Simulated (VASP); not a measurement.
Calculation: r2SCAN meta-GGA, VASP's PBE PAW potentials (set 64) (plane waves; VASP).

Input for VASP

### POSCAR
```
ScAgSe2
1.0
  3.8536672546   0.0000000000   0.0000000000
 -1.9268336273   3.3373732636   0.0000000000
  0.0000000000   0.0000000000   6.4655168209
Sc Ag Se
1 1 2
Cart
  0.0000000000   0.0000000000   0.0000000000
  0.0000000000   0.0000000000   3.2327584104
 -0.0000019268   2.2249166215   1.5358949079
  1.9268355541   1.1124566421   4.9296219130
```

INCAR:
```
SYSTEM  =  ScAgSe2
PREC  =  Accurate; ENCUT  =  400; LREAL  =  .False.
LASPH  =  .True.
EDIFF  =  1E-6; NELM  =  100; ALGO  =  Normal
LMAXMIX  =  4; LMIXTAU  =  .True.
ISMEAR  =  0; SIGMA  =  0.05
METAGGA  =  R2SCAN
IBRION  =  2; NSW  =  60; ISIF  =  3
EDIFFG  =  -0.02
LWAVE  =  .False.; LCHARG  =  .False.
```

File KPOINTS:
```
Automatic mesh
0
Gamma
6 6 3
0 0 0
```

POTCAR, in this order: Sc_sv Ag Se (PBE.64 set). Program: vasp_std.

Energy and stress use the plane-wave basis of the starting cell.

Problem. Estimate the energy per atom (σ→0), volume per atom.

Solution. 
```
Quantity                         Value
---------------------  ---------------
energy per atom (σ→0)  -16.615 eV/atom
volume per atom         21.79 Å^3/atom
```

OSZICAR:
```
...
DAV:   3    -0.664587589191E+02    0.98011E-04   -0.32358E-04  1130   0.200E-01    0.513E-02
DAV:   4    -0.664586914059E+02    0.67513E-04   -0.13679E-04   811   0.996E-02    0.165E-02
DAV:   5    -0.664587192801E+02   -0.27874E-04   -0.68424E-05   749   0.769E-02    0.102E-02
DAV:   6    -0.664587140329E+02    0.52472E-05   -0.33124E-05   794   0.504E-02    0.529E-03
DAV:   7    -0.664587228963E+02   -0.88635E-05   -0.17077E-05   774   0.364E-02    0.140E-03
DAV:   8    -0.664587246550E+02   -0.17587E-05   -0.78733E-07   482   0.828E-03    0.978E-04
DAV:   9    -0.664587247187E+02   -0.63716E-07   -0.68996E-08   377   0.440E-03
   6 F= -.66458725E+02 E0= -.66458725E+02  d E =-.237364E-03
```

The structure comes from a computed database's ScAgSe2 entry (P-3m1); how it stands against other phases isn't given here. This run relaxes it. Symmetry was kept, so distortions that lower it aren't found.
